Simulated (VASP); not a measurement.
# H4BrN (F-43m) in VASP: notebook, part 2 of 2

VASP 6.6.1. Earlier steps stand in the parts before.

**3. Single point, r2SCAN+rVV10**

Contents of POSCAR:

```
H4BrN
1.0
    0.0000000000      2.8830465475      2.8830465475
    2.8830465475      0.0000000000      2.8830465475
    2.8830465475      2.8830465475      0.0000000000
H Br N
4 1 1
Direct
    0.3217384307      0.3217384307      0.3217384307
    1.0347847079      0.3217384307      0.3217384307
    0.3217384307      0.3217384307      1.0347847079
    0.3217384307      1.0347847079      0.3217384307
    0.7500000000      0.7500000000      0.7500000000
    0.0000000000      0.0000000000      0.0000000000
```

Contents of INCAR.step1:

```
SYSTEM = H4BrN
ALGO = Normal
EDIFF = 1E-5
ENCUT = 660
GGA = PE
GGA_COMPAT = .FALSE.
ISMEAR = -1
LASPH = .TRUE.
LCHARG = .FALSE.
LREAL = .FALSE.
LWAVE = .TRUE.
NBANDS = 17
NELM = 120
PREC = Accurate
SIGMA = 0.03
```

Contents of INCAR.step2:

```
SYSTEM = H4BrN
ALGO = Normal
BPARAM = 11.95
CPARAM = 0.0093
EDIFF = 1E-6
ENCUT = 660
GGA_COMPAT = .FALSE.
ISIF = 2
ISMEAR = -1
ISTART = 1
IVDW_NL = 2
LASPH = .TRUE.
LCHARG = .FALSE.
LMIXTAU = .TRUE.
LREAL = .FALSE.
LUSE_VDW = .TRUE.
LWAVE = .FALSE.
METAGGA = R2SCAN
NBANDS = 17
NELM = 120
PREC = Accurate
SIGMA = 0.03
```

Contents of KPOINTS:

```
k-points
0
G
  8 8 8
  0 0 0
```

Potentials or basis: VASP PAW PBE potentials, release 64 (H, Br, N).

Started as:

```sh
$ cat potpaw_PBE.64/H/POTCAR potpaw_PBE.64/Br/POTCAR potpaw_PBE.64/N/POTCAR > POTCAR
$ cp INCAR.step1 INCAR
$ mpirun -np 1 vasp_std > vasp.out
$ cp INCAR.step2 INCAR
$ mpirun -np 1 vasp_std > vasp.out
```

OUTCAR:

```text
SYSTEM = H4BrN
   BPARAM = 11.95
   EDIFF = 1E-6
   ENCUT = 660
   ISIF = 2
   ISMEAR = -1
   ISTART = 1
   IVDW_NL = 2
   LASPH = .TRUE.
   LREAL = .FALSE.
   METAGGA = R2SCAN
   NELM = 120
   PREC = Accurate

 ion  position               nearest neighbor table
   1  0.322  0.322  0.322-
   2  0.035  0.322  0.322-
   3  0.322  0.322  0.035-
   4  0.322  0.035  0.322-
   5  0.750  0.750  0.750-
   6  0.000  0.000  0.000-

  LATTYP: Found a face centered cubic cell.
 ALAT       =     5.7660930950

  Lattice vectors:

 A1 = (   0.0000000000,   2.8830465475,   2.8830465475)
 A2 = (   2.8830465475,   0.0000000000,   2.8830465475)
 A3 = (   2.8830465475,   2.8830465475,   0.0000000000)

Analysis of symmetry for initial positions (statically):
=====================================================================
 Subroutine PRICEL returns:
 Original cell was already a primitive cell.

 Routine SETGRP: Setting up the symmetry group for a
 face centered cubic supercell.

 Subroutine GETGRP returns: Found 24 space group operations
 (whereof 24 operations were pure point group operations)
 out of a pool of 48 trial point group operations.

The static configuration has the point symmetry T_d .

Analysis of symmetry for dynamics (positions and initial velocities):
=====================================================================
 Subroutine PRICEL returns:
 Original cell was already a primitive cell.

 Routine SETGRP: Setting up the symmetry group for a
 face centered cubic supercell.

 Subroutine GETGRP returns: Found 24 space group operations
 (whereof 24 operations were pure point group operations)
 out of a pool of 48 trial point group operations.

The dynamic configuration has the point symmetry T_d .

 Subroutine INISYM returns: Found 24 space group operations
 (whereof 24 operations are pure point group operations),
 and found     1 'primitive' translations

----------------------------------------------------------------------------------------

                                     Primitive cell

  volume of cell :      47.9275

  direct lattice vectors                    reciprocal lattice vectors
     0.000000000  2.883046547  2.883046547    -0.173427654  0.173427654  0.173427654
     2.883046547  0.000000000  2.883046547     0.173427654 -0.173427654  0.173427654
     2.883046547  2.883046547  0.000000000     0.173427654  0.173427654 -0.173427654

  length of vectors
     4.077243528  4.077243528  4.077243528     0.300385509  0.300385509  0.300385509

  position of ions in fractional coordinates (direct lattice)
     0.321738431  0.321738431  0.321738431
     0.034784708  0.321738431  0.321738431
     0.321738431  0.321738431  0.034784708
     0.321738431  0.034784708  0.321738431
     0.750000000  0.750000000  0.750000000
     0.000000000  0.000000000  0.000000000

  ion indices of the primitive-cell ions
   primitive index   ion index
                 1           1
                 2           2
                 3           3
                 4           4
                 5           5
                 6           6

----------------------------------------------------------------------------------------

 KPOINTS: k-points

Automatic generation of k-mesh.
 Grid dimensions read from file:
 generate k-points for:    8    8    8

 Generating k-lattice:

  Cartesian coordinates                     Fractional coordinates (reciprocal lattice)
    -0.021678457  0.021678457  0.021678457     0.125000000  0.000000000  0.000000000
     0.021678457 -0.021678457  0.021678457     0.000000000  0.125000000  0.000000000
     0.021678457  0.021678457 -0.021678457     0.000000000  0.000000000  0.125000000

  Length of vectors
     0.037548189  0.037548189  0.037548189

  Shift w.r.t. Gamma in fractional coordinates (k-lattice)
     0.000000000  0.000000000  0.000000000

 Subroutine IBZKPT returns following result:
 ===========================================

 Found     29 irreducible k-points:

 Following reciprocal coordinates:
            Coordinates               Weight
  0.000000  0.000000  0.000000      1.000000
  0.125000  0.000000  0.000000      8.000000
  0.250000  0.000000  0.000000      8.000000
  0.375000  0.000000  0.000000      8.000000
  0.500000  0.000000  0.000000      4.000000
  0.125000  0.125000  0.000000      6.000000
[... 16 lines left out ...]
  0.500000  0.250000  0.125000     48.000000
 -0.375000  0.250000  0.125000     24.000000
 [... further k-points ...]
   k-points           NKPTS =     29   k-points in BZ     NKDIM =     29   number of bands    NBANDS=     17
   number of dos      NEDOS =    301   number of ions     NIONS =      6
   total plane-waves  NPLWV =  46656
   dimension x,y,z NGX =    36 NGY =   36 NGZ =   36
   dimension x,y,z NGXF=    72 NGYF=   72 NGZF=   72
   ions per type =               4   1   1
   NGX,Y,Z   is equivalent  to a cutoff of  14.68, 14.68, 14.68 a.u.
   NGXF,Y,Z  is equivalent  to a cutoff of  29.36, 29.36, 29.36 a.u.
 SYSTEM =  H4BrN
   PREC   = accura    normal or accurate (medium, high low for compatibility)
   ISTART =      1    job   : 0-new  1-cont  2-samecut
   ICHARG =      0    charge: 1-file 2-atom 10-const
   ISPIN  =      1    spin polarized calculation?
   LNONCOLLINEAR =      F non collinear calculations
   LSORBIT =      F    spin-orbit coupling
   LASPH  =      T    aspherical Exc in radial PAW
   ENCUT  =  660.0 eV  48.51 Ry    6.96 a.u.   8.54  8.54  8.54*2*pi/ulx,y,z
   NELM   =    120;   NELMIN=  2; NELMDL=  0     # of ELM steps
   EDIFF  = 0.1E-05   stopping-criterion for ELM
   LREAL  =      F    real-space projection
[... 7 lines left out ...]
   TEBEG  =    0.0;   TEEND  =   0.0 temperature during run
   PSTRESS=    0.0 pullay stress
   NELECT =      16.0000    total number of electrons
   NUPDOWN=      -1.0000    fix difference up-down
   EMIN   =  10.00;   EMAX   =-10.00  energy-range for DOS
   EFERMI =   0.00;   METHOD = LEGACY
   ISMEAR =    -1;   SIGMA  =   0.03  broadening in eV -4-tet -1-fermi 0-gaus
   EFERMI_NEDOS =   21; number of points for ismear=-14 and -15
   IALGO  =     38    algorithm
   IMIX   =      4    mixing-type and parameters
     AMIX     =   0.40;   BMIX     =  1.00
     AMIX_MAG =   1.60;   BMIX_MAG =  1.00
  volume/ion in A,a.u.               =       7.99        53.91
  Fermi-wavevector in a.u.,A,eV,Ry     =   1.135673  2.146110 17.548147  1.289752
  Thomas-Fermi vector in A             =   2.272378
   LORBIT       =      0    0 simple, 1 ext, 2 COOP (PROOUT), +10 PAW based schemes
   METAGGA = R2SCAN    functional components
   LHFCALC =     F    Hartree Fock is set to
   AEXX    =    0.0000 exact exchange contribution
   IVDW_NL    =     2    kernel type
   BPARAM     =11.9500
   IVDW    =     0    specifies the selected vdW correction
   LEPSILON=     F    determine dielectric tensor
   LRPA    =     F    only Hartree local field effects (RPA)
 non-spin polarized calculation
  energy-cutoff  :      660.00
  volume of cell :       47.93
 maximum number of plane-waves:      1868
 NGX is ok and might be reduce to    36
   NGX = 17   NGY = 17   NGZ = 17

 number of electron      16.0000000 magnetization

 Free energy of the ion-electron system (eV)
  ---------------------------------------------------
  ext. energy  EPLUGINS =         0.00000000
  ---------------------------------------------------
  free energy    TOTEN  =       -24.44864012 eV

  energy without entropy =      -24.44111587  energy(sigma->0) =      -24.44487800

 E-fermi :   3.4746     XC(G=0): -10.7072

 val. band max:        3.4346919766   @ k =   0.5000   0.1250   0.0000
 cond. band min:       3.4783816077   @ k =  -0.3750   0.1250   0.0000
 fundamental gap:      0.0436896311
 Fermi energy:         3.4746236349

 k-point     1 :       0.0000    0.0000    0.0000
  band No.  band energies     occupation
      1     -15.1311      2.00000
      2      -9.1952      2.00000
      3      -7.7100      2.00000
      4      -0.7537      2.00000
      5      -0.7537      2.00000
      6      -0.7537      2.00000
[... 457 lines left out ...]
      4      -2.6342      2.00000
      5      -1.5343      2.00000
      6      -0.3042      2.00000
[... 9 lines left out ...]
     16      17.4381      0.00000
     17      18.0389      0.00000

 [... further k-points ...]

------------------------ aborting loop because EDIFF is reached ----------------------------------------

  FORCE on cell =-STRESS in cart. coord.  units (eV):
  Direction    XX          YY          ZZ          XY          YZ          ZX
  --------------------------------------------------------------------------------------
  -------------------------------------------------------------------------------------
  Total        0.0200086      0.0200086      0.0200086      0.0000000      0.0000000      0.0000000
  in kB        0.6688714      0.6688714      0.6688714      0.0000000      0.0000000      0.0000000
  external PRESSURE =       0.6688714 kB  Pullay stress =       0.0000000 kB

 VOLUME and BASIS-vectors are now :
 -----------------------------------------------------------------------------
  energy-cutoff  :      660.00
  volume of cell :       47.93
      direct lattice vectors                 reciprocal lattice vectors
     0.000000000  2.883046547  2.883046547    -0.173427654  0.173427654  0.173427654
     2.883046547  0.000000000  2.883046547     0.173427654 -0.173427654  0.173427654
     2.883046547  2.883046547  0.000000000     0.173427654  0.173427654 -0.173427654

 POSITION                                       TOTAL-FORCE (eV/Angst)
 -----------------------------------------------------------------------------------
      1.85517      1.85517      1.85517         0.005316      0.005316      0.005316
      1.85517      1.02787      1.02787         0.005316     -0.005316     -0.005316
      1.02787      1.02787      1.85517        -0.005316     -0.005316      0.005316
      1.02787      1.85517      1.02787        -0.005316      0.005316     -0.005316
      4.32457      4.32457      4.32457         0.000000     -0.000000     -0.000000
      0.00000      0.00000      0.00000         0.000000     -0.000000     -0.000000
 -----------------------------------------------------------------------------------
    total drift:                               -0.000000     -0.000000     -0.000000

  FREE ENERGIE OF THE ION-ELECTRON SYSTEM (eV)
  ---------------------------------------------------
  free  energy   TOTEN  =       -24.4486401222 eV

  energy  without entropy=      -24.4411158748  energy(sigma->0) =      -24.44487800
```

It took 3.4 min on 1 thread of Intel Xeon 8481C, shared host; peak memory 0.41 GiB.

What came out:

```yaml
Free_energy: -24.4486 eV
Pressure: 0.1 GPa
Largest_force: 0.009 eV/Å
Band_gap_on_the_k_mesh: zero (bands 8 and 9 overlap by 2.71 eV)
```

Forces on the atoms (eV/Å):
```
H    0.005  0.005  0.005
H    0.005 -0.005 -0.005
H   -0.005 -0.005  0.005
H   -0.005  0.005 -0.005
Br   0.000  0.000  0.000
N    0.000  0.000  0.000
```

Levels at points of the mesh, in eV from the Fermi level:
```
           k point  band 6  band 7  band 8  band 9  band 10  band 11
(0.00, 0.00, 0.00)   -4.23   -1.74   -1.74   -1.74     1.94     1.94
(0.50, 0.00, 0.00)   -4.15   -1.49   -1.49    0.05     1.47     2.10
(0.50, 0.50, 0.00)   -5.03   -0.58    0.97    0.97     2.84     3.03
```

Caveat: the PAW data sets were made with another functional, which shifts forces and pressure a little.

The gap in the log of VASP goes by the Fermi energy; the results here count the filled bands.